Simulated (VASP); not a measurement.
These are optB88-vdW, VASP's PBE PAW potentials (set 64) (plane waves; VASP) values and carry that method's errors.

A VASP calculation is set up with these files.

File POSCAR:
```
K2S
5.2115490
  0.0000000000   0.7071068043   0.7071068043
  0.7071068043   0.0000000000   0.7071068043
  0.7071068043   0.7071068043   0.0000000000
K S
2 1
Direct
  0.2500000000   0.2500000000   0.2500000000
  0.7500000000   0.7500000000   0.7500000000
  0.0000000000   0.0000000000   0.0000000000
```

### KPOINTS
```
Automatic mesh
0
gamma
 5 5 5
0 0 0
```

### INCAR
```
AGGAC  =  0.0
ALGO  =  Normal
EDIFF  =  1E-7
ENCUT  =  520
GGA  =  BO
ISIF  =  2
ISMEAR  =  0
LASPH  =  T
LCHARG  =  F
LREAL  =  F
LUSE_VDW  =  T
LWAVE  =  F
NELM  =  100
PARAM1  =  0.1833333333
PARAM2  =  0.22
PREC  =  Accurate
SIGMA  =  0.05
SYSTEM  =  K2S
```

POTCAR, in this order: K_sv S (PBE.64 set). Program: vasp_std.

Task: What does the run give for the energy per atom (σ→0)?

Result: 
```json
{
  "energy per atom (σ→0)": "-1.250 eV/atom"
}
```

### OSZICAR
```
...
DAV:  10    -0.375128413591E+01   -0.25827E-02   -0.51513E-03   360   0.360E-01    0.106E-01
DAV:  11    -0.375122803689E+01    0.56099E-04   -0.18415E-03   416   0.148E-01    0.268E-02
DAV:  12    -0.375129579385E+01   -0.67757E-04   -0.36045E-04   392   0.691E-02    0.485E-02
DAV:  13    -0.375129392091E+01    0.18729E-05   -0.39729E-05   536   0.226E-02    0.295E-02
DAV:  14    -0.375129259264E+01    0.13283E-05   -0.12672E-05   360   0.131E-02    0.801E-03
DAV:  15    -0.375129245116E+01    0.14148E-06   -0.60977E-07   400   0.397E-03    0.345E-03
DAV:  16    -0.375129245185E+01   -0.68940E-09   -0.13303E-08   280   0.841E-04
   1 F= -.37512925E+01 E0= -.37512925E+01  d E =-.117247E-11
```

The compound is K2S in the antifluorite structure. It was relaxed first.
